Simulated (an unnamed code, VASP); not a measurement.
**BeC2: VASP beside the unnamed code**

Aim: how closely do two programs agree when they are given the same cell, functional and k mesh? The cell is generated by rule, not measured, and may not be a known phase. The cell is taken from a series of runs on this material, whose earlier steps may have relaxed, scaled, displaced or heated it; both programs get it as it stands.

Main program and level: unnamed code; plane waves, with VASP 6.6.1 beside it; PBEsol.

The structure was built from a prototype and need not be the compound's stable phase.

### 1. The starting structure

The structure is tetragonal, space group I4/mmm (No. 139). Conventional cell: a = 3.600 Å, b = 3.600 Å, c = 4.670 Å, α = 90.00°, β = 90.00°, γ = 90.00°. Be has 2 C at 1.71 Å nearest. C has 1 C at 1.25 Å and 1 Be at 1.71 Å nearest. Farther neighbours are not listed.

Coordinates:

```
Be C
1.0
    -1.80014    1.80014    2.33476
     1.80014   -1.80014    2.33476
     1.80014    1.80014   -2.33476
Be C
1 2
Direct
  0.00000 0.00000 0.00000
  0.63392 0.63392 0.00000
  0.36608 0.36608 0.00000
```

### 2. VASP: relaxation of cell and atoms, PBEsol

The relaxed volume is the usual yardstick between codes: in a stiff, nearly cubic crystal its relative difference is about their pressure difference at one cell divided by the bulk modulus.

Lines of VASP's logs that name or quote its potential files are left out.

INCAR

```
SYSTEM = BeC2
PREC     = Accurate       ! precision mode
ENCUT    = 600            ! plane-wave cutoff, eV
EDIFF    = 1E-6           ! SCF threshold, eV
ISMEAR   = 0              ! smearing method
SIGMA    = 0.02           ! smearing width, eV
LREAL    = .FALSE.        ! projectors in reciprocal space
LASPH    = .TRUE.         ! aspherical terms in the spheres
NELM     = 100            ! most SCF steps
ALGO     = Normal         ! electronic algorithm
ISIF     = 3              ! what is computed and relaxed
LWAVE    = .FALSE.        ! write WAVECAR
LCHARG   = .FALSE.        ! write CHGCAR
GGA      = PS             ! functional
IBRION   = 2              ! ionic algorithm
NSW      = 100            ! ionic steps
EDIFFG   = -0.005         ! ionic threshold
```

POSCAR

```
BeC2
1.0
   -1.8001425068      1.8001425068      2.3347610551
    1.8001425068     -1.8001425068      2.3347610551
    1.8001425068      1.8001425068     -2.3347610551
Be C
1 2
Direct
    0.0000000000      0.0000000000      0.0000000000
    0.6339204915      0.6339204915      0.0000000000
    0.3660795085      0.3660795085      0.0000000000
```

KPOINTS

```
regular mesh
0
G
  10 10 10
  0 0 0
```

The projector-augmented-wave data sets are Be and C (PBE family, release 64).

Launch:

```
mpirun -np 1 vasp_std > vasp.out
```

Numbers of over 12 decimals in the logs are rounded to 6 here.

Output:

```text
[banner, memory and clock lines left out]
POSCAR found type information on POSCAR BeC
 POSCAR found :  2 types and       3 ions
|                                                                             |
|                                                                             |
|     You enforced a specific xc type in the INCAR file but a different       |
|     [... a line on the potential file left out ...]
|     I HOPE YOU KNOW WHAT YOU ARE DOING!                                     |
|                                                                             |

 LDA part: xc-table for (Slater+PW92), standard interpolation
 POSCAR, INCAR and KPOINTS ok, starting setup
 FFT: planning ... GRIDC
 FFT: planning ... GRID_SOFT
 FFT: planning ... GRID
 WAVECAR not read
 entering main loop
N       E                     dE             d eps       ncg     rms          rms(c)
DAV:   1     0.199088093270E+02    0.19909E+02   -0.57501E+03  1844   0.111E+03
DAV:   2    -0.209344947587E+02   -0.40843E+02   -0.39344E+02  2572   0.174E+02
DAV:   3    -0.227125302097E+02   -0.17780E+01   -0.17722E+01  2407   0.387E+01
DAV:   4    -0.227239381258E+02   -0.11408E-01   -0.11405E-01  2823   0.326E+00
DAV:   5    -0.227239615042E+02   -0.23378E-04   -0.23378E-04  2462   0.120E-01    0.798E+00
DAV:   6    -0.208631559167E+02    0.18608E+01   -0.40302E+00  2044   0.134E+01    0.389E+00
DAV:   7    -0.206146085582E+02    0.24855E+00   -0.10135E+00  2453   0.741E+00    0.166E+00
DAV:   8    -0.205992169083E+02    0.15392E-01   -0.71426E-02  2381   0.194E+00    0.188E-01
DAV:   9    -0.205984282129E+02    0.78870E-03   -0.61741E-03  2233   0.605E-01    0.854E-02
DAV:  10    -0.205985178595E+02   -0.89647E-04   -0.24623E-04  2201   0.152E-01    0.165E-02
DAV:  11    -0.205985226438E+02   -0.47842E-05   -0.80769E-06  2861   0.288E-02    0.739E-03
DAV:  12    -0.205985225285E+02    0.11529E-06   -0.21163E-06  1456   0.116E-02
   1 F= -.20598523E+02 E0= -.20598523E+02  d E =-.205985E+02
       N       E                     dE             d eps       ncg     rms          rms(c)
DAV:   1    -0.205915028956E+02    0.70197E-02   -0.37003E-01  1840   0.590E+00    0.316E-01
DAV:   2    -0.205896394861E+02    0.18634E-02   -0.74010E-03  2529   0.761E-01    0.128E-01
DAV:   3    -0.205893385560E+02    0.30093E-03   -0.18803E-03  2279   0.336E-01    0.395E-02
DAV:   4    -0.205893290897E+02    0.94663E-05   -0.90751E-05  2142   0.805E-02    0.199E-02
DAV:   5    -0.205893258748E+02    0.32149E-05   -0.68512E-06  2311   0.257E-02    0.252E-03
DAV:   6    -0.205893258597E+02    0.15078E-07   -0.74581E-07  1179   0.764E-03
   2 F= -.20589326E+02 E0= -.20589326E+02  d E =0.919667E-02
       N       E                     dE             d eps       ncg     rms          rms(c)
DAV:   1    -0.206003905745E+02   -0.11065E-01   -0.29519E-01  1837   0.526E+00    0.285E-01
DAV:   2    -0.205989083779E+02    0.14822E-02   -0.58672E-03  2514   0.687E-01    0.114E-01
DAV:   3    -0.205986623465E+02    0.24603E-03   -0.15955E-03  2275   0.308E-01    0.350E-02
DAV:   4    -0.205986548693E+02    0.74772E-05   -0.76621E-05  2158   0.734E-02    0.187E-02
DAV:   5    -0.205986530347E+02    0.18346E-05   -0.58053E-06  2313   0.238E-02    0.218E-03
DAV:   6    -0.205986531040E+02   -0.69244E-07   -0.57760E-07  1070   0.676E-03
   3 F= -.20598653E+02 E0= -.20598653E+02  d E =-.130575E-03
[... lines that VASP prints between these steps are left out, but for these:]
 reached required accuracy - stopping structural energy minimisation
```

OUTCAR, selected parts (step 2):

```text
 ion  position               nearest neighbor table
   1  0.000  0.000  0.000-   2 1.71   3 1.71
   2  0.634  0.634  0.000-   3 1.25   1 1.71
   3  0.366  0.366  0.000-   2 1.25   1 1.71

----------------------------------------------------------------------------------------

  volume of cell :      30.2633

  direct lattice vectors                    reciprocal lattice vectors
    -1.800142507  1.800142507  2.334761055     0.000000000  0.277755788  0.214154677
     1.800142507 -1.800142507  2.334761055     0.277755788  0.000000000  0.214154677
     1.800142507  1.800142507 -2.334761055     0.277755788  0.277755788  0.000000000

 Following reciprocal coordinates:
            Coordinates               Weight
  0.000000  0.000000  0.000000      1.000000
  0.100000  0.000000  0.000000      8.000000
  0.200000  0.000000  0.000000      8.000000
  0.300000 -0.000000  0.000000      8.000000
  0.400000 -0.000000  0.000000      8.000000
  0.500000  0.000000  0.000000      4.000000
  0.100000  0.100000  0.000000      8.000000
  0.200000  0.100000  0.000000     16.000000
  0.300000  0.100000  0.000000     16.000000
  0.400000  0.100000  0.000000     16.000000
  0.500000  0.100000  0.000000     16.000000
 -0.400000  0.100000 -0.000000     16.000000
 -0.300000  0.100000 -0.000000     16.000000
 -0.200000  0.100000  0.000000     16.000000
 -0.100000  0.100000  0.000000      4.000000
  0.200000  0.200000  0.000000      8.000000
  0.300000  0.200000  0.000000     16.000000
  0.400000  0.200000  0.000000     16.000000
  0.500000  0.200000  0.000000     16.000000
 -0.400000  0.200000 -0.000000     16.000000
 -0.300000  0.200000 -0.000000     16.000000
 -0.200000  0.200000  0.000000      4.000000
  0.300000  0.300000  0.000000      8.000000
  0.400000  0.300000  0.000000     16.000000
 [... further k-points ...]
[...]
3      -1.0459      2.00000
      4       1.1067      2.00000
      5       1.4734      2.00000
      6       5.5053      0.00000
      7       6.0008      0.00000
      8      11.4360      0.00000
      9      11.5865      0.00000

 k-point     6 :       0.5000    0.0000    0.0000
  band No.  band energies     occupation
      1     -10.7008      2.00000
      2      -4.5153      2.00000
      3      -1.0555      2.00000
      4       1.0184      2.00000
      5       1.4227      2.00000
      6       5.3475      0.00000
      7       5.8997      0.00000
      8      11.5288      0.00000
      9      11.8593      0.00000

 k-point     7 :       0.1000    0.1000    0.0000
  band No.  band energies     occupation
      1     -11.5593      2.00000
      2      -2.7272      2.00000
      3      -0.8184      2.00000
      4       1.6867      2.00000
      5       1.8774      2.00000
      6       6.3694      0.00000
      7       6.5555      0.00000
      8      10.4808      0.00000
      9      10.8683      0.00000

 k-point     8 :       0.2000    0.1000    0.0000
  band No.  band energies     occupation
      1     -11.2893      2.00000
      2      -3.3191      2.00000
      3      -0.7494      2.00000
      4       1.0885      2.00000
      5       1.6068      2.00000
      6       6.2563      0.00000
      7       6.5033      0.00000
      8      10.7432      0.00000
      9      11.4705      0.00000

 [... further k-points ...]

------------------------ aborting loop because EDIFF is reached ----------------------------------------

  FORCE on cell =-STRESS in cart. coord.  units (eV):
  Direction    XX          YY          ZZ          XY          YZ          ZX
  --------------------------------------------------------------------------------------
  augment    -0.87638    -0.87638    -0.83186     0.00000     0.00000     0.00000
  -------------------------------------------------------------------------------------
  Total        0.0107551      0.0107551     -0.0078043      0.0000000     -0.0000000      0.0000000
  in kB        0.5692092      0.5692092     -0.4130369      0.0000000     -0.0000000      0.0000000
  external PRESSURE =       0.2417938 kB  Pullay stress =       0.0000000 kB

 VOLUME and BASIS-vectors are now :
 -----------------------------------------------------------------------------
  energy-cutoff  :      600.00
  volume of cell :       30.27
      direct lattice vectors                 reciprocal lattice vectors
    -1.800184864  1.800184864  2.335391255     0.000000000  0.277749252  0.214096888
     1.800184864 -1.800184864  2.335391255     0.277749252  0.000000000  0.214096888
     1.800184864  1.800184864 -2.335391255     0.277749252  0.277749252  0.000000000

 POSITION                                       TOTAL-FORCE (eV/Angst)
 -----------------------------------------------------------------------------------
      0.00000      0.00000      0.00000         0.000000      0.000000      0.000000
      0.00000      0.00000      2.96167        -0.000000     -0.000000     -0.001586
      0.00000      0.00000      1.70912        -0.000000     -0.000000      0.001586
 -----------------------------------------------------------------------------------
    total drift:                               -0.000000      0.000000     -0.000000

  FREE ENERGIE OF THE ION-ELECTRON SYSTEM (eV)
  ---------------------------------------------------
  free  energy   TOTEN  =       -20.5986531040 eV

  energy  without entropy=      -20.5986531040  energy(sigma->0) =      -20.59865310

 reached required accuracy - stopping structural energy minimisation

[... 16 further parts left out ...]
```

CONTCAR:

```
BeC2
   1.00000000000000
    -1.8001848644344982    1.8001848644344982    2.3353912553465821
     1.8001848644344982   -1.8001848644344982    2.3353912553465821
     1.8001848644344982    1.8001848644344982   -2.3353912553465821
  Be              C
     1     2
Direct
     0.0000000000000000    0.0000000000000000    0.0000000000000000
     0.6340833322576342    0.6340833322576342    0.0000000000000000
     0.3659166677423658    0.3659166677423658    0.0000000000000000
```

### 3. The unnamed code: relaxation of cell and atoms, PBEsol

The unnamed code runs on its default PAW (the set named soft_2) files.

The same cell, functional, mesh and smearing now go to the unnamed code, which takes its cutoff from its data sets.

input.yaml

```yaml
crystal:
  lattice:
    - [-1.8001425068, 1.8001425068, 2.3347610551]
    - [1.8001425068, -1.8001425068, 2.3347610551]
    - [1.8001425068, 1.8001425068, -2.3347610551]
  atoms:
    - { symbol: Be, position: [0.0, 0.0, 0.0] }
    - { symbol: C, position: [0.6339204915, 0.6339204915, 0.0] }
    - { symbol: C, position: [0.3660795085, 0.3660795085, 0.0] }
kpoints:
  mp_grid: { grid: [10, 10, 10] }
hamiltonian:
  xc: pbesol
scf:
  occupations: { method: gaussian, width: 0.02 }
output:
  forces: true
  stress: true
  eigenvalues: true
relax:
  adjacent_minimum: "off"
  f_tol: 0.005
  max_steps: 80
  cell: { stress_tol: 0.05 }
```

Launch:

```
dft run input.yaml --threads 8 --pin off --max-ram 14336MiB --backend cpu --events-out ev --progress --plain --runs-dir out
```

Output:

```text
Engine: dft, aarch64-unknown-linux-gnu
Pseudopotentials: kind: paw
Pseudopotential: Be, paw, valence charge 2, recommended cutoff 420 eV (normal), Be.paw
Pseudopotential: C, paw, valence charge 4, recommended cutoff 420 eV (normal), C.paw
Functional definition: PBEsol
  exchange = pbesol_x
  correlation = pbesol_c
Crystal: 3 atoms, lattice volume = 30.263 Å³
Basis set: ecut = 420 eV, 587 PW (Γ), exchange–correlation on 48×48×48 points (8 copies of the dense FFT grid, shifted against one another)
Bands: 9, of which v1, the nominal top of the filled ones, is band 5 counted from 1 (4 counted from 0)
Symmetry: 16 space group operations
Space group: I4/mmm (ITA 139), of the structure as read, at distance tolerance 3.1e-5 Å
k-points: 102 of 1000
Non-local potential: Be, projectors of the file, l = 0: 2, l = 1: 2, l = 2: 1
Non-local potential: C, projectors of the file, l = 0: 2, l = 1: 2, l = 2: 1
PAW form: soft (Blöchl's): semilocal exchange-correlation on the pseudo side does not see the compensation charge
PAW frozen core: Be, regenerated for the run's functional, and the local potential with it (the file was generated under x = pbe(κ = 0.804, μ = 0.219515), c = pbe(β = 0.066725))
PAW frozen core: C, regenerated for the run's functional, and the local potential with it (the file was generated under x = pbe(κ = 0.804, μ = 0.219515), c = pbe(β = 0.066725))
PAW one-centre angular grid: Be, 110 points (default); XC on 64 Gauss nodes
PAW one-centre angular grid: C, 110 points (default); XC on 64 Gauss nodes
Initial density: superposition of atomic densities (neutral atoms: chi_scale 0, normalization atom), corrected by the library's trained network
Initial wavefunctions: pseudopotential atomic-orbital guess
Functional: x = pbesol(κ = 0.804, μ = 0.123457), c = pbesol(β = 0.046)
SCF iter   1: F=—  HF=-581.045425 eV  |F-HF|=—  |Δ(HF+E_count)|=         —  Δρ=5.25e-3  dr2=9.82e-3  ethr=1.77e-3  ⟨swp⟩=6.1  Hψ=6745  notcnv=0
preconditioner: auto → none  [insulator: Δε(μ)=2.076 eV  Ē_g=11.866 eV  σ=0.020 eV  W_gap=1.00  n_scr=8 (ndim 8)  ℏωp=21.3 eV  f_vac=0.000  D(μ)=0.00/eV (n_scr^D=0)  ε∞_Penn≈4.2]
SCF iter   2: F=—  HF=-581.043944 eV  |F-HF|=—  |Δ(HF+E_count)|=   1.48e-3  Δρ=2.11e-3  dr2=1.32e-3  ethr=9.82e-5  ⟨swp⟩=2.2  Hψ=2228  notcnv=0
SCF iter   3: F=—  HF=-581.044079 eV  |F-HF|=—  |Δ(HF+E_count)|=   1.35e-4  Δρ=2.94e-4  dr2=1.50e-5  ethr=1.32e-5  ⟨swp⟩=2.1  Hψ=1696  notcnv=0
SCF iter   4: F=—  HF=-581.044114 eV  |F-HF|=—  |Δ(HF+E_count)|=   3.47e-5  Δρ=4.46e-5  dr2=7.62e-7  ethr=1.50e-7  ⟨swp⟩=2.6  Hψ=1444  notcnv=0
iter 5 did not close the SCF: its close was put off for the readings that it lacked (scf_convergence_deferred on its scf_iter line)
SCF iter   5: F=-581.044114 eV  HF=-581.044114 eV  |F-HF|=1.62e-9  |Δ(HF+E_count)|=   2.84e-8  Δρ=6.11e-6  dr2=6.37e-9  ethr=7.62e-9  ⟨swp⟩=2.2  Hψ=1328  notcnv=0
SCF iter   6: F=-581.044114 eV  HF=-581.044114 eV  |F-HF|=5.57e-12  |Δ(HF+E_count)|=  3.32e-10  Δρ=7.39e-7  dr2=8.56e-11  ethr=6.37e-11  ⟨swp⟩=2.0  Hψ=3094  notcnv=0
SCF 1 converged in 6 iterations: F = -581.044114 eV  dr2 = 8.56e-11
  greatest PAW one-centre occupation: 0.711 electrons in one spin orbital (limit 2), on the C atom at site 2 (counted from 0), in its partial waves of l = 0
relax step   1: F+E_penalty+E_count = -581.04411409 eV  Δ(F+E_penalty+E_count) = +0.000e0 eV  max|allowed force component| = 2.571e-2 eV/Å  Δτ_max = 0.0000 Å  P = +0.150 GPa  Ω = 30.263 Å³  (6 SCF iters, dr2 threshold 1.00e-7 eV, accepted)
[...]
relax step   3: F+E_penalty+E_count = -581.04391269 eV  Δ(F+E_penalty+E_count) = +8.818e-5 eV  max|allowed force component| = 1.286e-2 eV/Å  Δτ_max = 0.0003 Å  P = +0.012 GPa  Ω = 30.396 Å³  energy of the carried Pulay correction = -2.806e-4 eV  (6 SCF iters, dr2 threshold 4.58e-8 eV, accepted)
[...]
relax step   4: F+E_penalty+E_count = -581.04389667 eV  Δ(F+E_penalty+E_count) = +1.602e-5 eV  max|allowed force component| = 1.356e-4 eV/Å  Δτ_max = 0.0001 Å  P = -0.012 GPa  Ω = 30.405 Å³  energy of the carried Pulay correction = -2.984e-4 eV  (6 SCF iters, dr2 threshold 1.03e-8 eV, accepted)
[...]
relax step   5: F+E_penalty+E_count = -581.04421600 eV  Δ(F+E_penalty+E_count) = -3.193e-4 eV  max|allowed force component| = 3.582e-4 eV/Å  Δτ_max = 0.0000 Å  P = +0.004 GPa  Ω = 30.405 Å³  stress off target by 3.10e-2 GPa  SCF on the basis re-selected at this cell (its energy is not comparable with the rows above)  (8 SCF iters)
basis re-selected at this cell: Δ(F+E_penalty+E_count) = -3.193e-4 eV, ΔP = +0.016 GPa vs the last step (what re-selecting the basis moved, of the pressure what is left beyond the Pulay correction that the steps carried, after the strain that the cell walked since its last selection, with what the two solves' SCF thresholds leave and, on support functions, any second-order correction that the steps lacked; it is no m [...]
SCF converged after 8 iterations
Free energy (F): -581.044216 eV
Harris-Foulkes:  -581.044216 eV  (|F-HF|=0.00e0)
Internal energy: -581.044216 eV  (E = F + TS)
E sigma→0 (E₀):  -581.044216 eV
Fermi energy:    4.921099 eV
--- Per-component energies (eV) ---
  E_band       = -13.543048
  E_kinetic    = 191.343911
  E_local      = -263.127131  (includes V_loc(G=0)·N_el)
  E_nonlocal   = 61.636258
  E_hartree    = 73.018187
  E_xc         = -111.900166
  E_vxc        = -135.274769  (∫ρ·V_xc dr)
  E_paw        = -247.345802  (= ΣΔE_a)
  E_vpaw       = -14.157702  (= ΣTr[D̂ρ^β])
  E_aug_tail   = 0.000013  (compensation charges beyond the density's cutoff)
  E_ewald      = -284.721218
  E_core_change = 0.051732  (= ΣΔE_core)
  E_smearing   = -0.000000  (= −TS)
  E_closure    = 0.000000  (closes the sum)
  Σ components = -581.044216   (vs F -581.044216, Δ=0.00e0)
--- Forces (eV/Å), atoms counted from 1 ---
  atom   1  Be     0.00000000     0.00000000    -0.00000000
  atom   2  C      0.00000000    -0.00000000    -0.00035823
  atom   3  C     -0.00000000    -0.00000000     0.00035823
  max |Σ_I F_I| component: 1.11e-16 eV/Å
--- Stress (GPa, compression-positive) ---
        0.021551       0.000000      -0.000000
        0.000000       0.021551      -0.000000
        0.000000       0.000000      -0.030953
  P = ⅓ Tr σ = 0.0040 GPa (0.040 kbar)
--- Band table (eV; the first three rows and the last of 102) ---
  k-point 0: bands = ["-10.1692", "-0.4982", "0.5099", "3.8519", "3.8519", "7.9655", "7.9655", "11.8106", "11.8106"]
  k-point 1: bands = ["-10.0647", "-0.6355", "0.2673", "3.7501", "3.7966", "7.7141", "8.4518", "11.0535", "11.5672"]
  k-point 2: bands = ["-9.7734", "-0.9351", "-0.2733", "3.1584", "3.6420", "7.1412", "9.6727", "10.6204", "11.1936"]
  k-point 101: bands = ["-8.4866", "-3.4535", "0.6441", "0.6441", "1.6724", "10.5174", "10.8610", "12.3538", "12.3538"]
--- Relaxed structure (4 steps of the walk, 4 accepted, 1 SCFs on fresh bases) ---
  F+E_penalty+E_count = -581.04421600 eV   max|allowed force component| = 3.582e-4 eV/Å   (the final SCF, on the basis selected at the relaxed cell)
  cell:  # Å, volume = 30.4048 Å³
    - [-1.804636, 1.804636, 2.334014]
    - [1.804636, -1.804636, 2.334014]
    - [1.804636, 1.804636, -2.334014]
  atoms:
    - { symbol: Be, position: [0, 0, 0] }
    - { symbol: C, position: [0.633979, 0.633979, 0] }
    - { symbol: C, position: [0.366021, 0.366021, 0] }
```

Wall time 1.6 s (8 threads of Arm Neoverse V2, shared host); peak memory 0.34 GiB.

### 4. Side by side

Known differences besides the potentials themselves: the cutoff is 420 eV in the unnamed code and 600 eV in VASP; the unnamed code makes its cores anew for this functional, VASP keeps those of its PBE data sets; the unnamed code adds a Pulay correction to the stress that steers its cell, VASP none. Total energies have different zeros and are not compared.

Compared:

| quantity | unnamed code | VASP | difference |
| --- | --- | --- | --- |
| volume (Å³) | 30.40 | 30.27 | +0.44 % |
| edge a after relaxation, in the typed setting (Å) | 3.458 | 3.455 | +0.11 % |

### 5. Summary of results

| Property | Result |
| --- | --- |
| difference in volume (relaxation of cell and atoms, PBEsol) | 0.44 % |

In words: The difference in volume is 0.44 % (relaxation of cell and atoms, PBEsol), within the 1.2 % picked in this series as the mark of a large difference, as far as the stopping tolerances let one tell. Such differences can come from data sets, numerical settings and the points named under the comparisons, not from the functional's error against experiment.

[Lines on the potential files, build, host, timing and source positions are cut from VASP's logs without a mark.]

[Logs are printed without paths, hosts, clocks, repeated set-up lines and the standing remarks that a program may print on its own settings, such as how far it seeks lower states.]

[Hosts, paths, dates, database ids (printed as entryN), source tags and the programs' standing remarks are cut or masked in the printed files.]

[VASP runs that did not converge can be left out without a line of their own.]
